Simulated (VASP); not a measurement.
# SnCl₂: training a force field on the fly

SnCl₂, molecule in box, 3 atoms in the cell. PBE, machine-learned force field trained on the fly; PAW potentials Cl, Sn (PBE set).

## Input

INCAR.step1:
```
  ALGO = Fast
  ANDERSEN_PROB = 0.1
  EDIFF = 1E-5
  ENCUT = 260
  IBRION = 0
  ISIF = 2
  ISMEAR = 0
  ISYM = 0
  LCHARG = False
  LREAL = False
  LWAVE = False
  MDALGO = 1
  ML_CTIFOR = 1E-6
  ML_ICRITERIA = 0
  ML_LMLFF = True
  ML_MODE = train
  ML_NMDINT = 1
  ML_WTSIF = 1E-10
  NELM = 100
  NELMIN = 4
  NSW = 160
  POTIM = 0.7
  PREC = Normal
  RANDOM_SEED = 704222 0 0
  SIGMA = 0.05
  TEBEG = 300
```

INCAR.step2:
```
  ALGO = Fast
  EDIFF = 1E-5
  ENCUT = 260
  IBRION = 0
  ISIF = 2
  ISMEAR = 0
  ISYM = 0
  LANGEVIN_GAMMA = 10 10
  LCHARG = False
  LREAL = False
  LWAVE = False
  MDALGO = 3
  ML_CTIFOR = 0.02
  ML_LMLFF = True
  ML_MODE = train
  ML_NMDINT = 2
  ML_WTSIF = 1E-10
  NELM = 100
  NELMIN = 4
  NSW = 2500
  POTIM = 0.7
  PREC = Normal
  RANDOM_SEED = 124108 0 0
  SIGMA = 0.05
  TEBEG = 180
  TEEND = 375
```

INCAR.step3:
```
  ALGO = Fast
  EDIFF = 1E-5
  ENCUT = 260
  ISMEAR = 0
  ISYM = 0
  LCHARG = False
  LREAL = False
  LWAVE = False
  ML_LMLFF = True
  ML_MODE = refit
  NELM = 100
  NELMIN = 4
  PREC = Normal
  SIGMA = 0.05
```

INCAR.step4:
```
  ENCUT = 260
  IBRION = -1
  ISMEAR = 0
  ISYM = 0
  LCHARG = False
  LWAVE = False
  ML_LMLFF = True
  ML_MODE = run
  NSW = 0
  NWRITE = 2
  PREC = Normal
  SIGMA = 0.05
```

INCAR.step5:
```
  ALGO = Fast
  EDIFF = 1E-5
  ENCUT = 260
  ISMEAR = 0
  ISYM = 0
  LCHARG = False
  LREAL = False
  LWAVE = False
  NELM = 100
  NELMIN = 4
  PREC = Normal
  SIGMA = 0.05
```

INCAR.step6:
```
  EDIFFG = -2E-4
  ENCUT = 260
  IBRION = 2
  ISIF = 2
  ISMEAR = 0
  ISYM = 0
  LCHARG = False
  LWAVE = False
  ML_LMLFF = True
  ML_MODE = run
  NSW = 300
  NWRITE = 0
  PREC = Normal
  SIGMA = 0.05
```

INCAR.step9, as INCAR.step6 but for:
```
- EDIFFG = -2E-4
- IBRION = 2
- ISIF = 2
- NSW = 300
+ IBRION = 5
+ NFREE = 2
+ NSW = 1
+ POTIM = 0.01
```

KPOINTS:
```
k-points
0
Gamma
  1 1 1
```

POSCAR.step1:
```
SnCl2
1.0
    8.5000000000      0.0000000000      0.0000000000
    0.0000000000      9.5000000000      0.0000000000
    0.0000000000      0.0000000000      8.5000000000
Cl Sn
2 1
Direct
    0.6147705900      0.6592210500      0.5675647000
    0.4356647100      0.3407789500      0.4324353000
    0.3852294100      0.5853473700      0.4343176400
```

Commands (each step's output is kept before the next begins):
```
cat potpaw_PBE.64/Cl/POTCAR potpaw_PBE.64/Sn/POTCAR > POTCAR
cp INCAR.step1 INCAR
cp POSCAR.step1 POSCAR
mpirun -np 4 vasp_gam > vasp.out
cp ML_ABN ../ML_AB
cp CONTCAR POSCAR
cp ../ML_AB ML_AB
cp INCAR.step2 INCAR
mpirun -np 4 vasp_gam > vasp.out
cp ML_ABN ../ML_AB
cp CONTCAR POSCAR
cp ../ML_AB ML_AB
cp INCAR.step3 INCAR
mpirun -np 4 vasp_gam > vasp.out
cp ML_FFN ../ML_FF
cp ../ML_FF ML_FF
rm ML_AB
cp INCAR.step4 INCAR
mpirun -np 4 vasp_gam > vasp.out
cp INCAR.step5 INCAR
mpirun -np 4 vasp_gam > vasp.out
cp INCAR.step6 INCAR
mpirun -np 4 vasp_gam > vasp.out
cp CONTCAR ../POSCAR.min
cp CONTCAR POSCAR
cp INCAR.step5 INCAR
mpirun -np 4 vasp_gam > vasp.out
cp INCAR.step4 INCAR
mpirun -np 4 vasp_gam > vasp.out
cp INCAR.step9 INCAR
mpirun -np 4 vasp_gam > vasp.out
# HESSEMAT: energy, positions and Cartesian Hessian from this step
cp HESSEMAT ../HESSEMAT
```

## Result

- Force error of the fit (eV/Å): 0.044
- Energy error of the fit (eV/atom): 0.0011
- DFT steps: 166

The training runs are MD at 180 to 375 K, 1.9 ps in all.

Between the relaxed minimum and a frame of the training run, the force field gives 7.783 eV and DFT -2.311 eV.

So the force field is off by 10.09 eV there.

ML_LOGFILE.step1:
```
# STATUS This line describes the overall status of each step.
# STATUS
# STATUS nstep ..... MD time step or input structure counter
# STATUS state ..... One-word description of step action
# STATUS             - "accurate"  (1) : Errors are low, force field is used
# STATUS             - "threshold" (2) : Errors exceeded threshold, structure is sampled from ab initio
# STATUS             - "learning"  (3) : Stored configurations are used for training force field
# STATUS             - "critical"  (4) : Errors are high, ab initio sampling and learning is enforced
# STATUS             - "predict"   (5) : Force field is used in prediction mode only, no error checking
# STATUS             - "predfast"  (6) : Prediction mode only, no error checking, no error estimates
# STATUS             - "interval"  (7) : Errors exceeded threshold, but too close to last sampling (ML_NMDINT)
# STATUS is ........ Integer representation of above one-word description (integer in parenthesis)
# STATUS doabin .... Perform ab initio calculation (T/F)
# STATUS iff ....... Force field available (T/F, False after startup hints to possible convergence problems)
[... 34 lines left out ...]
BEEF                  157   2.03325783E-06   8.43317080E-04   4.33576390E-04   1.00000000E-06   2.36315164E-02   1.02374858E-02
BEEF                  158   2.20164247E-06   9.26431479E-04   4.74274927E-04   1.00000000E-06   2.57434947E-02   1.11677027E-02
BEEF                  159   1.90531003E-06   8.18483731E-04   4.15272740E-04   1.00000000E-06   2.27828674E-02   9.87757941E-03
BEEF                  160   2.11028686E-06   9.20475339E-04   4.63294837E-04   1.00000000E-06   2.51568896E-02   1.09287775E-02
ERR                   157   2.16049538E-05   3.06679456E-03   1.32569695E+00
ERR                   158   2.31299527E-05   3.43088570E-03   1.34676118E+00
ERR                   159   2.14859505E-05   2.97460438E-03   1.31449800E+00
ERR                   160   2.27577934E-05   3.42533329E-03   1.34745802E+00
```

ML_LOGFILE.step2:
```
# STATUS This line describes the overall status of each step.
# STATUS
# STATUS nstep ..... MD time step or input structure counter
# STATUS state ..... One-word description of step action
# STATUS             - "accurate"  (1) : Errors are low, force field is used
# STATUS             - "threshold" (2) : Errors exceeded threshold, structure is sampled from ab initio
# STATUS             - "learning"  (3) : Stored configurations are used for training force field
# STATUS             - "critical"  (4) : Errors are high, ab initio sampling and learning is enforced
# STATUS             - "predict"   (5) : Force field is used in prediction mode only, no error checking
# STATUS             - "predfast"  (6) : Prediction mode only, no error checking, no error estimates
# STATUS             - "interval"  (7) : Errors exceeded threshold, but too close to last sampling (ML_NMDINT)
# STATUS is ........ Integer representation of above one-word description (integer in parenthesis)
# STATUS doabin .... Perform ab initio calculation (T/F)
# STATUS iff ....... Force field available (T/F, False after startup hints to possible convergence problems)
[... 30 lines left out ...]
SPRSC                   0       160       160 Cl        17        16 Sn         9         9
SPRSC                1620       165       165 Cl        26        19 Sn        14        11
BEEF                 2497   3.65298066E-05   2.06915015E-03   1.13837503E-03   2.00000000E-02   2.94736217E-02   1.51548582E-02
BEEF                 2498   3.65421661E-05   2.06486327E-03   1.13467735E-03   2.00000000E-02   2.94512547E-02   1.51468567E-02
BEEF                 2499   3.65470193E-05   2.05818960E-03   1.12855920E-03   2.00000000E-02   2.94234338E-02   1.51365185E-02
BEEF                 2500   3.65905550E-05   2.05915765E-03   1.12668941E-03   2.00000000E-02   2.94291532E-02   1.51403601E-02
ERR                     0   2.26101973E-05   3.41822561E-03   1.35044276E+00
ERR                  1620   2.78833483E-05   2.51062937E-03   1.34775393E+00
```

ML_LOGFILE.step3:
```
# STATUS This line describes the overall status of each step.
# STATUS
# STATUS nstep ..... MD time step or input structure counter
# STATUS state ..... One-word description of step action
# STATUS             - "accurate"  (1) : Errors are low, force field is used
# STATUS             - "threshold" (2) : Errors exceeded threshold, structure is sampled from ab initio
# STATUS             - "learning"  (3) : Stored configurations are used for training force field
# STATUS             - "critical"  (4) : Errors are high, ab initio sampling and learning is enforced
# STATUS             - "predict"   (5) : Force field is used in prediction mode only, no error checking
# STATUS             - "predfast"  (6) : Prediction mode only, no error checking, no error estimates
# STATUS             - "interval"  (7) : Errors exceeded threshold, but too close to last sampling (ML_NMDINT)
# STATUS is ........ Integer representation of above one-word description (integer in parenthesis)
# STATUS doabin .... Perform ab initio calculation (T/F)
# STATUS iff ....... Force field available (T/F, False after startup hints to possible convergence problems)
[... 19 lines left out ...]
# BEEF bee_max_stress ... Bayesian error estimate of stresses (max) (kB)
# BEEF bee_ave_stress ... Bayesian error estimate of stresses (average) (kB)
# BEEF              nstep       bee_energy    bee_max_force    bee_ave_force        threshold   bee_max_stress   bee_ave_stress
# BEEF                  2                3                4                5                6                7                8
# SPRSC This line shows the results of sparsification regarding the number
# SPRSC of reference structures and local reference configurations.
# SPRSC
STATUS                  0  learning  3      T      F         0         0
STATUS                  1  accurate  1      F      T         1         1
SPRSC                   0       165       165 Cl        19        19 Sn        11        11
ERR                     0   1.10971595E-03   4.37994170E-02   3.91976677E-01
```

Limits: the refit leaves out ML_WTSIF, which the training sets, so it also fits the stress of the vacuum and its force errors grow; set it there too.

VASP 6.6.1 took 77 s on 4 cores (Intel Xeon Platinum 8488C (Sapphire Rapids)), a shared host.
